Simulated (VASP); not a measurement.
Method: PBEsol GGA, VASP's PBE PAW potentials (set 64) (plane waves; VASP).

Input for VASP

KPOINTS:
```
K-points
0
Gamma
7 7 7
```

File POSCAR:
```
ZrCl2
1
    1.6845841325     0.9725951169     6.5972555231
   -1.6845841325     0.9725951169     6.5972555231
    0.0000000000    -1.9451902338     6.5972555231
Zr Cl
1 2
Direct
  0.0000744274   0.0000744274   0.0000744274
  0.4186859670   0.4186859670   0.4186859670
  0.2481326057   0.2481326057   0.2481326057
```

### INCAR
```
SYSTEM=ZrCl2
PREC=Accurate; ENCUT=400; LREAL=.FALSE.
LASPH=.TRUE.
EDIFF=1E-6; NELM=100; ALGO=Normal
LMAXMIX=4
ISMEAR=0; SIGMA=0.05
GGA=PS
IBRION=2; NSW=60; ISIF=3
EDIFFG=-0.02
LWAVE=.FALSE.; LCHARG=.FALSE.
```

POTCAR, in this order: Zr_sv Cl (PBE.64 set). Program: vasp_std.

The resulting files:

OUTCAR:
```
 ion  position               nearest neighbor table
   1  0.000  0.000  0.000-   3 2.58   3 2.58   3 2.58   2 2.58   2 2.58   2 2.58
   2  0.419  0.419  0.419-   1 2.58   1 2.58   1 2.58
   3  0.248  0.248  0.248-   1 2.58   1 2.58   1 2.58
  LATTYP: Found a trigonal (rhomboedric) cell.
 ALAT       =     6.8780480805
 COS(alpha) =     0.8800265904
 Subroutine PRICEL returns:
 Original cell was already a primitive cell.
 Subroutine GETGRP returns: Found  6 space group operations
The static configuration has the point symmetry C_3v.
The dynamic configuration has the point symmetry C_3v.
 Subroutine INISYM returns: Found  6 space group operations
 Subroutine IBZKPT returns following result:
 Found     44 irreducible k-points:

 Following reciprocal coordinates:
            Coordinates               Weight
  0.000000  0.000000  0.000000      1.000000
  0.142857  0.000000 -0.000000      6.000000
  0.285714  0.000000 -0.000000      6.000000
  0.428571  0.000000  0.000000      6.000000
  0.142857  0.142857 -0.000000      6.000000
  0.285714  0.142857 -0.000000     12.000000
  0.428571  0.142857  0.000000     12.000000
 -0.428571  0.142857  0.000000     12.000000
 -0.285714  0.142857 -0.000000     12.000000
 -0.142857  0.142857  0.000000      6.000000
  0.285714  0.285714 -0.000000      6.000000
  0.428571  0.285714 -0.000000     12.000000
 -0.428571  0.285714 -0.000000     12.000000
 -0.285714  0.285714  0.000000      6.000000
  0.428571  0.428571  0.000000      6.000000
 -0.428571  0.428571  0.000000      6.000000
  0.142857  0.142857  0.142857      2.000000
  0.285714  0.142857  0.142857      6.000000
  0.428571  0.142857  0.142857      6.000000
 -0.428571  0.142857  0.142857      6.000000
 -0.285714  0.142857  0.142857      6.000000
 -0.142857  0.142857  0.142857      6.000000
...
```

OSZICAR:
```
       N       E                     dE             d eps       ncg     rms          rms(c)
DAV:   1     0.188489343159E+03    0.18849E+03   -0.11903E+04  1496   0.118E+03
DAV:   2    -0.900098734017E+01   -0.19749E+03   -0.19505E+03  1959   0.307E+02
DAV:   3    -0.187231128859E+02   -0.97221E+01   -0.96927E+01  2406   0.676E+01
DAV:   4    -0.189498482733E+02   -0.22674E+00   -0.22659E+00  2280   0.893E+00
DAV:   5    -0.189545314478E+02   -0.46832E-02   -0.46820E-02  2217   0.108E+00    0.164E+01
DAV:   6    -0.184082592588E+02    0.54627E+00   -0.12972E+00  1901   0.796E+00    0.764E+00
DAV:   7    -0.183282834228E+02    0.79976E-01   -0.54799E-01  2160   0.462E+00    0.138E+00
DAV:   8    -0.183267954178E+02    0.14880E-02   -0.32642E-02  1841   0.141E+00    0.758E-01
DAV:   9    -0.183267245319E+02    0.70886E-04   -0.17513E-03  2410   0.312E-01    0.405E-01
DAV:  10    -0.183268669865E+02   -0.14245E-03   -0.71339E-04  1657   0.206E-01    0.755E-02
DAV:  11    -0.183269286344E+02   -0.61648E-04   -0.64340E-05  2089   0.576E-02    0.224E-02
DAV:  12    -0.183269479206E+02   -0.19286E-04   -0.18003E-05  1931   0.298E-02    0.589E-03
DAV:  13    -0.183269520386E+02   -0.41179E-05   -0.56365E-06  1765   0.143E-02    0.320E-03
DAV:  14    -0.183269522000E+02   -0.16146E-06   -0.35576E-07  1195   0.421E-03
   1 F= -.18326952E+02 E0= -.18326952E+02  d E =-.183270E+02
       N       E                     dE             d eps       ncg     rms          rms(c)
DAV:   1    -0.183291407789E+02   -0.21887E-02   -0.10195E-01  1501   0.261E+00    0.226E-01
DAV:   2    -0.183279040226E+02    0.12368E-02   -0.41924E-03  1832   0.417E-01    0.110E-01
DAV:   3    -0.183275218139E+02    0.38221E-03   -0.10223E-03  1813   0.208E-01    0.399E-02
DAV:   4    -0.183275051906E+02    0.16623E-04   -0.59975E-05  2007   0.551E-02    0.225E-02
DAV:   5    -0.183275046873E+02    0.50332E-06   -0.15988E-05  1934   0.245E-02    0.703E-03
DAV:   6    -0.183275049980E+02   -0.31067E-06   -0.22706E-06  1385   0.957E-03
   2 F= -.18327505E+02 E0= -.18327505E+02  d E =-.552798E-03
       N       E                     dE             d eps       ncg     rms          rms(c)
DAV:   1    -0.183285460728E+02   -0.10414E-02   -0.59664E-02  1500   0.200E+00    0.172E-01
DAV:   2    -0.183278217160E+02    0.72436E-03   -0.24614E-03  1829   0.320E-01    0.845E-02
DAV:   3    -0.183275981600E+02    0.22356E-03   -0.59758E-04  1806   0.159E-01    0.307E-02
DAV:   4    -0.183275887197E+02    0.94403E-05   -0.34918E-05  1977   0.421E-02    0.174E-02
DAV:   5    -0.183275885764E+02    0.14324E-06   -0.95006E-06  1935   0.189E-02
   3 F= -.18327589E+02 E0= -.18327589E+02  d E =-.636376E-03
       N       E                     dE             d eps       ncg     rms          rms(c)
DAV:   1    -0.183276635558E+02   -0.74836E-04   -0.42568E-03  1500   0.533E-01    0.468E-02
DAV:   2    -0.183276129667E+02    0.50589E-04   -0.17408E-04  1813   0.852E-02    0.225E-02
DAV:   3    -0.183275968896E+02    0.16077E-04   -0.43043E-05  1797   0.429E-02    0.802E-03
DAV:   4    -0.183275959758E+02    0.91378E-06   -0.21294E-06  1419   0.108E-02
   4 F= -.18327596E+02 E0= -.18327596E+02  d E =-.643776E-03
       N       E                     dE             d eps       ncg     rms          rms(c)
DAV:   1    -0.183277271102E+02   -0.13022E-03   -0.12792E-02  1498   0.821E-01    0.132E-01
DAV:   2    -0.183276674095E+02    0.59701E-04   -0.61603E-04  1634   0.192E-01    0.480E-02
DAV:   3    -0.183276454690E+02    0.21940E-04   -0.58552E-05  1854   0.565E-02    0.174E-02
DAV:   4    -0.183276441990E+02    0.12701E-05   -0.13666E-05  2182   0.244E-02    0.682E-03
DAV:   5    -0.183276450146E+02   -0.81559E-06   -0.56373E-07   755   0.529E-03
   5 F= -.18327645E+02 E0= -.18327645E+02  d E =-.490388E-04
```

File OUTCAR:
```
------------------------ aborting loop because EDIFF is reached ----------------------------------------
  FORCE on cell =-STRESS in cart. coord.  units (eV):
  Direction    XX          YY          ZZ          XY          YZ          ZX
  --------------------------------------------------------------------------------------
  Total        0.0275956      0.0275956      0.0536653      0.0000000      0.0000000      0.0000000
  in kB        0.6825897      0.6825897      1.3274369      0.0000000      0.0000000      0.0000000
  external PRESSURE =       0.8975388 kB  Pullay stress =       0.0000000 kB
  volume of cell :       64.77
      direct lattice vectors                 reciprocal lattice vectors
     1.679699106  0.969774745  6.627302587     0.297672362  0.171861216  0.050296984
    -1.679699106  0.969774745  6.627302587    -0.297672362  0.171861216  0.050296984
     0.000000000 -1.939549490  6.627302587     0.000000000 -0.343722431  0.050296984
 POSITION                                       TOTAL-FORCE (eV/Angst)
 -----------------------------------------------------------------------------------
      0.00000     -0.00000      0.00153         0.000000     -0.000000      0.000662
      0.00000      0.00000      8.32444        -0.000000     -0.000000     -0.011921
      0.00000      0.00000      4.93313         0.000000      0.000000      0.011259
 -----------------------------------------------------------------------------------
    total drift:                               -0.000000      0.000000      0.000008
  FREE ENERGIE OF THE ION-ELECTRON SYSTEM (eV)
  ---------------------------------------------------
  free  energy   TOTEN  =       -18.3276450146 eV

  energy  without entropy=      -18.3276450146  energy(sigma->0) =      -18.32764501

 reached required accuracy - stopping structural energy minimisation
```
(Selected blocks of OUTCAR.)

### CONTCAR
```
ZrCl2
   1.00000000000000
     1.6796991055186150    0.9697747451309816    6.6273025871422462
    -1.6796991055186150    0.9697747451309816    6.6273025871422462
     0.0000000000000000   -1.9395494902619632    6.6273025871422462
  Zr              Cl
     1     2
Direct
     0.0000771969925146    0.0000771969925146    0.0000771969925146
     0.4186940707747678    0.4186940707747678    0.4186940707747678
     0.2481217323327212    0.2481217323327212    0.2481217323327212
```

Without a dispersion term in the relaxation, distances and binding between the weakly bound layers, chains or molecules are unreliable, and so is what depends on them.

The structure comes from a computed database's ZrCl2 entry (R3m); how it stands against other phases isn't given here. This run relaxes it. Symmetry was kept, so distortions that lower it aren't found. The start is the result of an earlier pass.
